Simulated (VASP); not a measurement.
Method: PBE GGA, VASP's PBE PAW potentials (set 64) (plane waves; VASP).

A VASP calculation is set up with these files.

File KPOINTS:
```
Automatic mesh
0
Gamma
11 11 5
0 0 0
```

INCAR:
```
SYSTEM = TiSe2
PREC = Accurate
ENCUT = 520
EDIFF = 1E-7
NELM = 100
ALGO = Normal
LREAL = .FALSE.
LASPH = .TRUE.
ISMEAR = -5
GGA = PE
LMAXMIX = 4
LWAVE = .FALSE.
LCHARG = .TRUE.
LORBIT = 11
NEDOS = 601
ISIF = 2
LEFG = .TRUE.
```

### POSCAR
```
TiSe2
3.5452790
  0.5000000103  -0.8660254416   0.0000000000
  0.5000000103   0.8660254416   0.0000000000
  0.0000000000   0.0000000000   1.8822505561
Ti Se
1 2
Cart
  0.0000000000   0.0000000000   0.0000000000
  0.5000000103   0.2886757246   0.4358691664
  0.5000000103  -0.2886757246   1.4463813898
```

POTCAR, in this order: Ti_sv Se (PBE.64 set). Program: vasp_std.

The run wrote:

OUTCAR:
```
 ion  position               nearest neighbor table
   1  0.000  0.000  0.000-   2 2.56   3 2.56   3 2.56   2 2.56   3 2.56   2 2.56
   2  0.333  0.667  0.232-   1 2.56   1 2.56   1 2.56
   3  0.667  0.333  0.768-   1 2.56   1 2.56   1 2.56
  LATTYP: Found a hexagonal cell.
 ALAT       =     3.5452791344
 C/A-ratio  =     1.8822504848
 Subroutine PRICEL returns:
 Original cell was already a primitive cell.
 Subroutine GETGRP returns: Found 12 space group operations
The static configuration has the point symmetry D_3d.
The dynamic configuration has the point symmetry D_3d.
 Subroutine INISYM returns: Found 12 space group operations
 Subroutine IBZKPT returns following result:
 Found     68 irreducible k-points:

 Following reciprocal coordinates:
            Coordinates               Weight
  0.000000  0.000000  0.000000      1.000000
  0.090909  0.000000  0.000000      6.000000
  0.181818  0.000000  0.000000      6.000000
  0.272727  0.000000  0.000000      6.000000
  0.363636  0.000000  0.000000      6.000000
  0.454545  0.000000  0.000000      6.000000
  0.090909  0.090909  0.000000      6.000000
...
```

File OSZICAR:
```
       N       E                     dE             d eps       ncg     rms          rms(c)
DAV:   1     0.197824576707E+03    0.19782E+03   -0.11495E+04  2176   0.144E+03
DAV:   2    -0.606433766601E+00   -0.19843E+03   -0.19673E+03  2368   0.356E+02
DAV:   3    -0.208561166251E+02   -0.20250E+02   -0.20171E+02  3648   0.104E+02
DAV:   4    -0.213737466865E+02   -0.51763E+00   -0.51744E+00  2624   0.170E+01
DAV:   5    -0.213986871045E+02   -0.24940E-01   -0.24939E-01  3520   0.299E+00    0.124E+01
DAV:   6    -0.199215275334E+02    0.14772E+01   -0.47952E+01  2976   0.493E+01    0.120E+01
DAV:   7    -0.185626911919E+02    0.13588E+01   -0.32691E+01  3072   0.368E+01    0.507E+00
DAV:   8    -0.182682705638E+02    0.29442E+00   -0.47922E+00  2768   0.159E+01    0.223E+00
DAV:   9    -0.182095066925E+02    0.58764E-01   -0.43991E-01  2784   0.492E+00    0.578E-01
DAV:  10    -0.182091092703E+02    0.39742E-03   -0.38863E-02  2896   0.146E+00    0.238E-01
DAV:  11    -0.182107514631E+02   -0.16422E-02   -0.27306E-02  3088   0.102E+00    0.257E-01
DAV:  12    -0.182093497741E+02    0.14017E-02   -0.66169E-03  3008   0.531E-01    0.487E-02
DAV:  13    -0.182093449358E+02    0.48383E-05   -0.10249E-04  2352   0.745E-02    0.283E-02
DAV:  14    -0.182092899394E+02    0.54996E-04   -0.11875E-04  3208   0.611E-02    0.571E-03
DAV:  15    -0.182092885913E+02    0.13482E-05   -0.47881E-06  2256   0.164E-02    0.387E-03
DAV:  16    -0.182092909244E+02   -0.23331E-05   -0.37729E-07  2840   0.441E-03    0.218E-03
DAV:  17    -0.182092929785E+02   -0.20542E-05   -0.20145E-07  1680   0.262E-03    0.541E-04
DAV:  18    -0.182092936770E+02   -0.69853E-06   -0.32883E-08  1200   0.106E-03    0.169E-04
DAV:  19    -0.182092940251E+02   -0.34803E-06   -0.12737E-08  1232   0.715E-04    0.111E-04
DAV:  20    -0.182092938892E+02    0.13586E-06   -0.35140E-09  1136   0.468E-04    0.597E-05
DAV:  21    -0.182092938728E+02    0.16454E-07   -0.11132E-09  1144   0.184E-04
   1 F= -.18209294E+02 E0= -.18209294E+02  d E =0.000000E+00
```

**OUTCAR**
```
------------------------ aborting loop because EDIFF is reached ----------------------------------------
  FORCE on cell =-STRESS in cart. coord.  units (eV):
  Direction    XX          YY          ZZ          XY          YZ          ZX
  --------------------------------------------------------------------------------------
  Total        0.0225601      0.0225601      0.0389161      0.0000000     -0.0000000      0.0000000
  in kB        0.4976129      0.4976129      0.8583811      0.0000000     -0.0000000      0.0000000
  external PRESSURE =       0.6178690 kB  Pullay stress =       0.0000000 kB
  volume of cell :       72.64
      direct lattice vectors                 reciprocal lattice vectors
     1.772639537 -3.070301812  0.000000000     0.282065242 -0.162850440  0.000000000
     1.772639537  3.070301812  0.000000000     0.282065242  0.162850440  0.000000000
     0.000000000  0.000000000  6.673103369     0.000000000  0.000000000  0.149855314
  FREE ENERGIE OF THE ION-ELECTRON SYSTEM (eV)
  ---------------------------------------------------
  free  energy   TOTEN  =       -18.2092938728 eV

  energy  without entropy=      -18.2092938728  energy(sigma->0) =      -18.20929387

 total charge

# of ion       s       p       d       tot
------------------------------------------
    1        2.179   6.158   1.808  10.145
    2        1.472   2.356   0.032   3.859
    3        1.472   2.356   0.032   3.859
--------------------------------------------------
tot          5.123  10.869   1.872  17.864
```
(Selected blocks of OUTCAR.)

Without a dispersion term in the relaxation, distances and binding between the weakly bound layers, chains or molecules are unreliable, and so is what depends on them. For a metal the tetrahedron method with Blöchl corrections gives inexact stress and forces.

The compound is TiSe2 in the 1T layered structure. It was relaxed first, which changed the volume by +11 %.
